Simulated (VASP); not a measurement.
Level of theory: PBE GGA, VASP's PBE PAW potentials (set 64) (plane waves; VASP).

The input files of a VASP run:

File POSCAR:
```
RuSi
1
    4.6121100000     0.0000000000     0.0000000000
    0.0000000000     4.6121100000     0.0000000000
    0.0000000000     0.0000000000     4.6121100000
Si Ru
4 4
Direct
  0.1620000000   0.3380000000   0.6620000000
  0.6620000000   0.1620000000   0.3380000000
  0.8380000000   0.8380000000   0.8380000000
  0.3380000000   0.6620000000   0.1620000000
  0.8720000000   0.6280000000   0.3720000000
  0.3720000000   0.8720000000   0.6280000000
  0.1280000000   0.1280000000   0.1280000000
  0.6280000000   0.3720000000   0.8720000000
```

### KPOINTS
```
Automatic mesh
0
Gamma
4 4 4
0 0 0
```

### INCAR
```
ENCUT=300
NELM=100   ! most electronic steps
LMAXMIX=4
LREAL=.False.
LASPH=.True.
GGA=PE   ! PBE
ISMEAR=0   ! Gaussian
SYSTEM=RuSi
PREC=Accurate
ALGO=Normal   ! blocked Davidson
LWAVE=.False.
LCHARG=.False.
ISIF=2
EDIFF=1E-6
SIGMA=0.05   ! width (eV)
```

POTCAR, in this order: Si Ru_pv (PBE.64 set). Program: vasp_std.

What VASP printed:

File OSZICAR:
```
       N       E                     dE             d eps       ncg     rms          rms(c)
DAV:   1     0.531414750222E+03    0.53141E+03   -0.30643E+04  1098   0.114E+03
DAV:   2    -0.387259734572E+02   -0.57014E+03   -0.55669E+03  1040   0.388E+02
DAV:   3    -0.656489279717E+02   -0.26923E+02   -0.26066E+02  1131   0.785E+01
DAV:   4    -0.661591549202E+02   -0.51023E+00   -0.50906E+00  1100   0.100E+01
DAV:   5    -0.661698440450E+02   -0.10689E-01   -0.10686E-01  1243   0.141E+00    0.374E+01
DAV:   6    -0.635349362904E+02    0.26349E+01   -0.19494E+01  1066   0.256E+01    0.914E+00
DAV:   7    -0.631793252495E+02    0.35561E+00   -0.23259E+00  1069   0.859E+00    0.848E+00
DAV:   8    -0.630797904489E+02    0.99535E-01   -0.34566E-01  1016   0.328E+00    0.717E-01
DAV:   9    -0.630782089090E+02    0.15815E-02   -0.15470E-02  1150   0.628E-01    0.464E-01
DAV:  10    -0.630776702952E+02    0.53861E-03   -0.24933E-03  1040   0.310E-01    0.125E-01
DAV:  11    -0.630776520229E+02    0.18272E-04   -0.20835E-04  1094   0.826E-02    0.562E-02
DAV:  12    -0.630776532013E+02   -0.11785E-05   -0.10999E-05  1006   0.191E-02    0.124E-02
DAV:  13    -0.630776499191E+02    0.32822E-05   -0.22184E-06   603   0.899E-03    0.391E-03
DAV:  14    -0.630776496521E+02    0.26702E-06   -0.33506E-07   530   0.321E-03
   1 F= -.63077650E+02 E0= -.63077632E+02  d E =-.361719E-04
```

File OUTCAR:
```
------------------------ aborting loop because EDIFF is reached ----------------------------------------
  FORCE on cell =-STRESS in cart. coord.  units (eV):
  Direction    XX          YY          ZZ          XY          YZ          ZX
  --------------------------------------------------------------------------------------
  Total       14.0682064     14.0682064     14.0682064     -0.0000000      0.0000000      0.0000000
  in kB      229.7472607    229.7472607    229.7472607     -0.0000000      0.0000000      0.0000000
  external PRESSURE =     229.7472607 kB  Pullay stress =       0.0000000 kB
  volume of cell :       98.11
      direct lattice vectors                 reciprocal lattice vectors
     4.612110000  0.000000000  0.000000000     0.216820501  0.000000000  0.000000000
     0.000000000  4.612110000  0.000000000     0.000000000  0.216820501  0.000000000
     0.000000000  0.000000000  4.612110000     0.000000000  0.000000000  0.216820501
 POSITION                                       TOTAL-FORCE (eV/Angst)
 -----------------------------------------------------------------------------------
      0.74716      1.55889      3.05322        -0.115895      0.115895     -0.115895
      3.05322      0.74716      1.55889        -0.115895     -0.115895      0.115895
      3.86495      3.86495      3.86495         0.115895      0.115895      0.115895
      1.55889      3.05322      0.74716         0.115895     -0.115895     -0.115895
      4.02176      2.89641      1.71570        -0.423203      0.423203     -0.423203
      1.71570      4.02176      2.89641        -0.423203     -0.423203      0.423203
      0.59035      0.59035      0.59035         0.423203      0.423203      0.423203
      2.89641      1.71570      4.02176         0.423203     -0.423203     -0.423203
 -----------------------------------------------------------------------------------
    total drift:                                0.000001      0.000001      0.000000
  FREE ENERGIE OF THE ION-ELECTRON SYSTEM (eV)
  ---------------------------------------------------
  free  energy   TOTEN  =       -63.0776496521 eV

  energy  without entropy=      -63.0776134802  energy(sigma->0) =      -63.07763157
```
(Selected blocks of OUTCAR.)

File OUTCAR:
```
 val. band max:       13.3518714418   @ k =   0.2500   0.0000   0.0000

 cond. band min:      13.5828749341   @ k =   0.2500   0.2500   0.0000


 Fermi energy:        13.4638305339

 k-point     1 :       0.0000    0.0000    0.0000
  band No.  band energies     occupation
      1     -29.7588      2.00000
      2     -29.7588      2.00000
      3     -29.7588      2.00000
      4     -29.5758      2.00000
      5     -29.5758      2.00000
      6     -29.5758      2.00000
      7     -29.5316      2.00000
      8     -29.3777      2.00000
      9     -29.3777      2.00000
     10     -29.2978      2.00000
     11     -29.2978      2.00000
     12     -29.2978      2.00000
     13       0.3192      2.00000
     14       4.6181      2.00000
     15       4.6181      2.00000
     16       4.6181      2.00000
     17       7.5215      2.00000
     18       7.5215      2.00000
     19       7.5215      2.00000
     20       8.3253      2.00000
     21       8.4631      2.00000
     22       8.4631      2.00000
     23       8.4631      2.00000
     24       9.3311      2.00000
     25       9.3311      2.00000
     26       9.3311      2.00000
     27       9.3369      2.00000
     28       9.3369      2.00000
     29      10.6908      2.00000
     30      10.6908      2.00000
     31      10.6908      2.00000
     32      12.8125      2.00000
     33      12.8125      2.00000
     34      12.8125      2.00000
     35      12.9897      2.00000
     36      12.9897      2.00000
     37      14.4848      0.00000
     38      14.4848      0.00000
     39      14.4848      0.00000
     40      16.7804      0.00000
     41      16.7804      0.00000
     42      16.7804      0.00000
     43      18.1328      0.00000

 k-point     2 :       0.2500    0.0000    0.0000
  band No.  band energies     occupation
      1     -29.7939      2.00000
      2     -29.7712      2.00000
      3     -29.6961      2.00000
      4     -29.6234      2.00000
      5     -29.6044      2.00000
...
```

At this cut-off the stress carries a Pulay error, which pulls relaxed volumes low.

The structure is a typed RuSi crystal. The cell was not relaxed at this level.
